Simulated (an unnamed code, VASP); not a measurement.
# HfTe2 (1T-HfTe2 bilayer, AA): VASP beside the unnamed code

Aim: how closely do two programs agree when they are given the same cell, functional and k mesh? The structure shown is the start of the unnamed-code relaxation below; VASP solves that cell, so the two are compared at the walk's first step.

Method: plane waves, with VASP 6.6.1 beside it; PBE with D3(BJ), in the unnamed code.

### 1. Set-up

The cell holds 6 atoms: 4 Te and 2 Hf. Cell: a = 3.970 Å, b = 3.970 Å, c = 52.786 Å, α = 90.0°, β = 90.0°, γ = 120.0°. Vacuum lies along c.

### 2. The unnamed code: relaxation, PBE with D3(BJ)

The unnamed code runs on its default PAW (the set named soft_2) files.

The two programs are compared at the cell with which this relaxation starts, whose forces are those of its first step.

Input file input.yaml:

```yaml
crystal:
  lattice:
    - [3.97, 0.0, 0.0]
    - [-1.985, 3.438120853, 0.0]
    - [0.0, 0.0, 52.7862946586]
  atoms:
    - { symbol: Te, position: [0.6666666667, 0.3333333333, 0.3968833224] }
    - { symbol: Hf, position: [0.0, 0.0, 0.4328126043] }
    - { symbol: Te, position: [0.3333333333, 0.6666666667, 0.4687418863] }
    - { symbol: Te, position: [0.6666666667, 0.3333333333, 0.5312581137] }
    - { symbol: Hf, position: [0.0, 0.0, 0.5671873957] }
    - { symbol: Te, position: [0.3333333333, 0.6666666667, 0.6031166776] }
  periodic: [true, true, false]
kpoints:
  mp_grid: { grid: [12, 12, 1] }
hamiltonian:
  xc: pbe
  dispersion: d3bj
scf:
  occupations: { method: fermi_dirac, width: 0.05 }
  convergence: { dr2_threshold: 1.0e-09 }
relax:
  f_tol: 0.004
  max_steps: 90
  cell: {}
output:
  write_potential: true
  write_density: true
  volumetric_format: npy
```

Command:

```console
dft run input.yaml --threads 8 --pin off --max-ram 16384MiB --backend cpu --events-out ev --progress --plain --runs-dir out
```

Numbers of over 12 decimals in the logs are rounded to 6 here.

Log:

```text
Warning: relax.cell: scf.convergence.dr2_threshold = 1e-9 eV is looser than the 1.37539819238e-10 eV advised for a relaxation that steers and ends on the stress (1e-10 eV for each atom of the cell: 6, times the square of relax.cell.stress_2d_tol = 0.05 N/m over 20.9 Å (the atoms' height at the walk's start and 5 Å past either face), 2.394e-2 GPa, over a crystal's default 0.05). What an SCF threshold leaves in a stress goes as its square root, and in the free energy as the threshold itself, and one threshold admits the most on a small cell: [figures from the program's tests cut] Set scf.convergence.dr2_threshold to 1.37539819238e-10 eV or tighter. [rest of the remark cut]
Engine: dft, aarch64-unknown-linux-gnu
Pseudopotentials: kind: paw
Pseudopotential: Te, paw, valence charge 16, recommended cutoff 420 eV (normal), Te.paw
Pseudopotential: Hf, paw, valence charge 26, recommended cutoff 420 eV (normal), Hf.paw
Functional definition: PBE
  parameter kappa = 0.804
  parameter beta = 0.066725
  exchange = pbe_x(kappa = kappa, mu = beta*pi^2/3)
  correlation = pbe_c(beta = beta)
Crystal: 6 atoms, lattice volume = 720.498 Å³
Basis set: ecut = 420 eV, 14241 PW (Γ), exchange–correlation on 54×54×720 points (8 copies of the dense FFT grid, shifted against one another)
Bands: 70, of which v1, the nominal top of the filled ones, is band 58 counted from 1 (57 counted from 0)
Symmetry: 12 space group operations
Space group: P-3m1 (ITA 164), of the structure as read, at distance tolerance 9.0e-5 Å
k-points: 19 of 144
Non-local potential: Te, projectors of the file, l = 0: 2, l = 1: 2, l = 2: 2, l = 3: 2
Non-local potential: Hf, projectors of the file, l = 0: 3, l = 1: 2, l = 2: 2, l = 3: 3
PAW form: soft (Blöchl's): semilocal exchange-correlation on the pseudo side does not see the compensation charge
PAW one-centre angular grid: Te, 590 points (default); XC on 64 Gauss nodes
PAW one-centre angular grid: Hf, 590 points (default); XC on 64 Gauss nodes
Initial density: superposition of atomic densities (neutral atoms: chi_scale 0, normalization atom), corrected by the library's trained network
Initial wavefunctions: pseudopotential atomic-orbital guess
Functional: x = pbe(κ = 0.804, μ = 0.219515), c = pbe(β = 0.066725)
SCF iter   1: F=—  HF=-59369.300544 eV  |F-HF|=—  |Δ(HF+E_count)|=         —  Δρ=8.26e-4  dr2=1.23e-2  ethr=1.77e-3  ⟨swp⟩=11.4  Hψ=6677  notcnv=0  defer=22
preconditioner: auto → LDOS  [metal: Δε(μ)=0.042 eV  Ē_g=11.233 eV  σ=0.050 eV  W_gap=0.21  n_scr=122 (ndim 8)  ℏωp=10.7 eV  f_vac=0.724  D(μ)=1.73/eV (n_scr^D=10)  β→1.0]
SCF iter   2: F=—  HF=-59369.310035 eV  |F-HF|=—  |Δ(HF+E_count)|=   9.49e-3  Δρ=8.94e-4  dr2=3.81e-2  ethr=1.06e-5  ⟨swp⟩=4.0  Hψ=3505  notcnv=0  defer=75
SCF iter   3: F=—  HF=-59369.304255 eV  |F-HF|=—  |Δ(HF+E_count)|=   5.78e-3  Δρ=1.97e-4  dr2=1.22e-3  ethr=1.06e-5  ⟨swp⟩=3.0  Hψ=2511  notcnv=0  defer=75
SCF iter   4: F=—  HF=-59369.304137 eV  |F-HF|=—  |Δ(HF+E_count)|=   1.18e-4  Δρ=6.67e-5  dr2=3.84e-5  ethr=1.05e-6  ⟨swp⟩=3.0  Hψ=2027  notcnv=0  defer=75
SCF iter   5: F=—  HF=-59369.304106 eV  |F-HF|=—  |Δ(HF+E_count)|=   3.14e-5  Δρ=1.78e-5  dr2=8.44e-6  ethr=3.31e-8  ⟨swp⟩=3.5  Hψ=2758  notcnv=0  defer=75
SCF iter   6: F=—  HF=-59369.304167 eV  |F-HF|=—  |Δ(HF+E_count)|=   6.16e-5  Δρ=5.74e-6  dr2=5.98e-7  ethr=7.28e-9  ⟨swp⟩=3.2  Hψ=2677  notcnv=0  defer=75
SCF iter   7: F=—  HF=-59369.304167 eV  |F-HF|=—  |Δ(HF+E_count)|=   6.20e-9  Δρ=2.15e-6  dr2=7.21e-8  ethr=5.16e-10  ⟨swp⟩=2.9  Hψ=2554  notcnv=0  defer=75
SCF iter   8: F=—  HF=-59369.304168 eV  |F-HF|=—  |Δ(HF+E_count)|=   1.26e-7  Δρ=5.93e-7  dr2=3.39e-9  ethr=6.22e-11  ⟨swp⟩=3.2  Hψ=2325  notcnv=0  defer=75
SCF iter   9: F=-59369.304168 eV  HF=-59369.304168 eV  |F-HF|=6.84e-9  |Δ(HF+E_count)|=   1.62e-8  Δρ=2.30e-7  dr2=6.36e-10  ethr=1.00e-12  ⟨swp⟩=11.7  Hψ=9531  notcnv=0
SCF 1 converged in 9 iterations: F = -59369.304168 eV  dr2 = 6.36e-10
  greatest PAW one-centre occupation: 0.998 electrons in one spin orbital (limit 2), on the Hf atom at site 4 (counted from 0), in its partial waves of l = 3
relax step   1: F+E_penalty+E_count = -59369.30416758 eV  Δ(F+E_penalty+E_count) = +0.000e0 eV  max|allowed force component| = 1.091e0 eV/Å  Δτ_max = 0.0000 Å  P = -6.288 N/m  Ω = 720.498 Å³  fix = [c, alpha, beta]  reactions: c -0.000 N/m  (9 SCF iters, accepted)
[...]
relax step   7: F+E_penalty+E_count = -59369.66881104 eV  Δ(F+E_penalty+E_count) = -9.123e-5 eV  max|allowed force component| = 2.407e-3 eV/Å  Δτ_max = 0.0056 Å  P = +0.003 N/m  Ω = 693.792 Å³  energy of the carried Pulay correction = +1.175e-3 eV  fix = [c, alpha, beta]  reactions: c +0.000 N/m  (7 SCF iters, accepted)
[...]
relax step   8: F+E_penalty+E_count = -59369.66755916 eV  Δ(F+E_penalty+E_count) = +1.252e-3 eV  max|allowed force component| = 2.259e-3 eV/Å  Δτ_max = 0.0000 Å  P = +0.004 N/m  Ω = 693.792 Å³  fix = [c, alpha, beta]  reactions: c +0.000 N/m  stress off target by 4.09e-3 N/m on what of the cell is left free  SCF on the basis re-selected at this cell (its energy is not comparable with the rows above)  (5 SCF iters)
basis re-selected at this cell: Δ(F+E_penalty+E_count) = +1.252e-3 eV, ΔP = +0.002 N/m vs the last step (what re-selecting the basis moved, of the pressure what is left beyond the Pulay correction that the steps carried, after the strain that the cell walked since its last selection, with what the two solves' SCF thresholds leave and, on support functions, any second-order correction that the steps lacked; it is no m [...]
SCF converged after 5 iterations
Free energy (F): -59369.667559 eV
Harris-Foulkes:  -59369.667559 eV  (|F-HF|=1.61e-9)
Internal energy: -59369.654915 eV  (E = F + TS)
E sigma→0 (E₀):  -59369.661237 eV
Entropy (-TS):   -0.012644 eV (-2.107 meV/atom)
Fermi energy:    -4.737077 eV
--- Per-component energies (eV) ---
  E_band       = -3141.075977
  E_kinetic    = 1565.405280
  E_local      = -856896.657939  (includes V_loc(G=0)·N_el)
  E_nonlocal   = -3728.906115
  E_hartree    = 427768.658536
  E_xc         = -1096.368159
  E_vxc        = -947.941740  (∫ρ·V_xc dr)
  E_paw        = -32503.399460  (= ΣΔE_a)
  E_vpaw       = 1329.721292  (= ΣTr[D̂ρ^β])
  E_aug_tail   = -0.000802  (compensation charges beyond the density's cutoff)
  E_ewald      = 405523.867505
  E_disp       = -2.253761  (pairwise vdW)
  E_smearing   = -0.012644  (= −TS)
  E_closure    = 0.000000  (closes the sum)
  Σ components = -59369.667559   (vs F -59369.667559, Δ=0.00e0)
--- Forces (eV/Å), atoms counted from 1 ---
  atom   1  Te     0.00000000     0.00000000     0.00225875
  atom   2  Hf     0.00000000    -0.00000000    -0.00090276
  atom   3  Te     0.00000000    -0.00000000     0.00018617
  atom   4  Te    -0.00000000     0.00000000    -0.00018617
  atom   5  Hf     0.00000000     0.00000000     0.00090276
  atom   6  Te     0.00000000    -0.00000000    -0.00225875
  max |Σ_I F_I| component: 1.16e-18 eV/Å
--- 2D stress c σ (N/m, compression-positive) ---
        0.004090      -0.000000       0.000000
        0.000000       0.004090       0.000000
        0.000000       0.000000       0.000000
  P = ½ c Tr σ = 0.0041 N/m
--- Band table (eV; the first three rows and the last of 19) ---
  k-point 0: bands = [... 54 lower, -4.3576, -4.3576, -4.1904, -4.1904, -3.8954, -3.7326, -3.7326, -3.7173, ... 8 higher]
  k-point 1: bands = [... 54 lower, -5.1485, -5.0270, -4.7508, -4.5931, -3.8882, -3.7166, -3.3783, -3.3498, ... 8 higher]
  k-point 2: bands = [... 54 lower, -6.0855, -5.3573, -5.2521, -5.0822, -4.0823, -3.9443, -3.0901, -2.8988, ... 8 higher]
  k-point 18: bands = [... 54 lower, -7.1111, -7.1111, -6.8396, -6.8396, -3.0559, -2.9915, -2.8425, -2.8425, ... 8 higher]
  the weakly bound empty levels are not read free of the cell's end (no_gap_told)
--- Relaxed structure (7 steps of the walk, 7 accepted, 1 SCFs on fresh bases) ---
  F+E_penalty+E_count = -59369.66755916 eV   max|allowed force component| = 2.259e-3 eV/Å   (the final SCF, on the basis selected at the relaxed cell)
  cell:  # Å, volume = 693.7920 Å³
    - [3.895729, 0, 0]
    - [-1.947865, 3.373800, 0]
    - [0, 0, 52.7862946586]
  atoms:
    - { symbol: Te, position: [0.666667, 0.333333, 0.403227] }
    - { symbol: Hf, position: [4.461506909566103e-18, 0, 0.437346] }
    - { symbol: Te, position: [0.333333, 0.666667, 0.471240] }
    - { symbol: Te, position: [0.666667, 0.333333, 0.528760] }
    - { symbol: Hf, position: [-4.461506909566102e-18, 0, 0.562654] }
    - { symbol: Te, position: [0.333333, 0.666667, 0.596773] }
```

Elapsed: 66 s, on 8 threads of Arm Neoverse V2, shared host; peak memory 2.6 GiB.

### 3. VASP: single point, PBE with D3(BJ), start cell

The same cell, functional, mesh and smearing now go to VASP, with its own data sets.

Lines of VASP's logs that name or quote its potential files are left out.

Input file INCAR:

```
SYSTEM = HfTe2
PREC = Accurate
ENCUT = 400
EDIFF = 1E-06
NELM = 120
ISMEAR = -1
SIGMA = 0.05
LREAL = .FALSE.
ALGO = Normal
GGA = PE
IVDW = 12
NBANDS = 28
LASPH = .TRUE.
LORBIT = 11
LWAVE = .FALSE.
LCHARG = .FALSE.
ISIF = 2
LDIPOL = .TRUE.
IDIPOL = 3
DIPOL = 0.5 0.5 0.5
LVHAR = .TRUE.
GGA_COMPAT = .FALSE.
NELMDL = -8
KPAR = 2
```

Input file POSCAR:

```
HfTe2
1.0
    3.9700000000      0.0000000000      0.0000000000
   -1.9850000000      3.4381210000      0.0000000000
    0.0000000000      0.0000000000     52.7862950000
Te Hf
4 2
Direct
    0.6666666182      0.3333332364      0.3968833198
    0.3333333818      0.6666667636      0.4687418770
    0.6666666182      0.3333332364      0.5312581040
    0.3333333818      0.6666667636      0.6031166802
    0.0000000000      0.0000000000      0.4328126079
    0.0000000000      0.0000000000      0.5671873921
```

Input file KPOINTS:

```
Automatic mesh
0
Gamma
12 12 1
0 0 0
```

The projector-augmented-wave data sets are Te and Hf_pv (PBE family, release 64).

Command:

```console
mpirun -np 2 vasp_std
```

Log:

```text
[banner, memory and clock lines left out]
running    2 mpi-ranks, on    1 nodes
 distrk:  each k-point on    1 cores,    2 groups
 distr:  one band on    1 cores,    1 groups

 POSCAR found type information on POSCAR TeHf
 POSCAR found :  2 types and       6 ions
 LDA part: xc-table for (Slater+PW92), standard interpolation
|                                                                             |
|           W    W    AA    RRRRR   N    N  II  N    N   GGGG   !!!           |
|           W    W   A  A   R    R  NN   N  II  NN   N  G    G  !!!           |
|           W    W  A    A  R    R  N N  N  II  N N  N  G       !!!           |
|           W WW W  AAAAAA  RRRRR   N  N N  II  N  N N  G  GGG   !            |
|           WW  WW  A    A  R   R   N   NN  II  N   NN  G    G                |
|           W    W  A    A  R    R  N    N  II  N    N   GGGG   !!!           |
|                                                                             |
|     One of the lattice vectors is very long (>50 A), but AMIN is rather     |
|     large. This can spoil convergence since charge sloshing might occur     |
|     along the long lattice vector. If problems with convergence are         |
|     observed, try to decrease AMIN to a smaller value (e.g. 0.01).          |
|     Note: This warning only applies if the self-consistency cycle is        |
|     used.                                                                   |
|                                                                             |

 POSCAR, INCAR and KPOINTS ok, starting setup
 FFT: planning ... GRIDC
 FFT: planning ... GRID_SOFT
 FFT: planning ... GRID
 WAVECAR not read
 entering main loop
       N       E                     dE             d eps       ncg     rms          rms(c)
DAV:   1     0.230432480622E+03    0.23043E+03   -0.15344E+04  1368   0.902E+02
DAV:   2    -0.128397345153E+02   -0.24327E+03   -0.23903E+03  1512   0.181E+02
DAV:   3    -0.385298602980E+02   -0.25690E+02   -0.25562E+02  1348   0.586E+01
DAV:   4    -0.393976421359E+02   -0.86778E+00   -0.86262E+00  1632   0.122E+01
DAV:   5    -0.394135827841E+02   -0.15941E-01   -0.15917E-01  1688   0.168E+00
DAV:   6    -0.394138859910E+02   -0.30321E-03   -0.30315E-03  1652   0.204E-01
DAV:   7    -0.394138933221E+02   -0.73311E-05   -0.73306E-05  1696   0.335E-02
DAV:   8    -0.394138934977E+02   -0.17559E-06   -0.17551E-06  1180   0.462E-03    0.516E+01
DAV:   9    -0.373152507816E+02    0.20986E+01   -0.94614E+00  1176   0.100E+01    0.376E+01
DAV:  10    -0.374821886471E+02   -0.16694E+00   -0.65733E+00  1148   0.974E+00    0.134E+01
DAV:  11    -0.371112328262E+02    0.37096E+00   -0.12774E+00  1180   0.428E+00    0.210E+00
DAV:  12    -0.371066862157E+02    0.45466E-02   -0.36644E-01  1424   0.185E+00    0.212E+00
DAV:  13    -0.370975428655E+02    0.91434E-02   -0.83395E-02  1236   0.107E+00    0.103E+00
DAV:  14    -0.370986940888E+02   -0.11512E-02   -0.10403E-02  1308   0.401E-01    0.472E-01
[...]
DAV:  24    -0.370981629574E+02   -0.47178E-05   -0.41153E-07   736   0.272E-03    0.240E-02
DAV:  25    -0.370981892101E+02   -0.26253E-04   -0.20823E-06   888   0.528E-03    0.560E-03
DAV:  26    -0.370981939284E+02   -0.47183E-05   -0.39186E-07   620   0.286E-03    0.772E-03
DAV:  27    -0.370981990498E+02   -0.51214E-05   -0.17504E-07   624   0.170E-03    0.628E-03
DAV:  28    -0.370982079087E+02   -0.88589E-05   -0.17785E-07   696   0.133E-03    0.388E-03
DAV:  29    -0.370982100138E+02   -0.21052E-05   -0.56474E-08   584   0.821E-04    0.289E-03
DAV:  30    -0.370982112342E+02   -0.12204E-05   -0.26560E-08   560   0.718E-04    0.123E-03
DAV:  31    -0.370982117887E+02   -0.55447E-06   -0.16250E-08   568   0.521E-04
   1 F= -.39157753E+02 E0= -.39150874E+02  d E =-.137569E-01
```

[end of part 1 of 2]

[Lines on the potential files, build, host, timing and source positions are cut from VASP's logs without a mark.]

[Logs are printed without paths, hosts, clocks, repeated set-up lines and the standing remarks that a program may print on its own settings, such as how far it seeks lower states.]

[Hosts, paths, dates, database ids (printed as entryN), source tags and the programs' standing remarks are cut or masked in the printed files.]

[VASP runs that did not converge can be left out without a line of their own.]
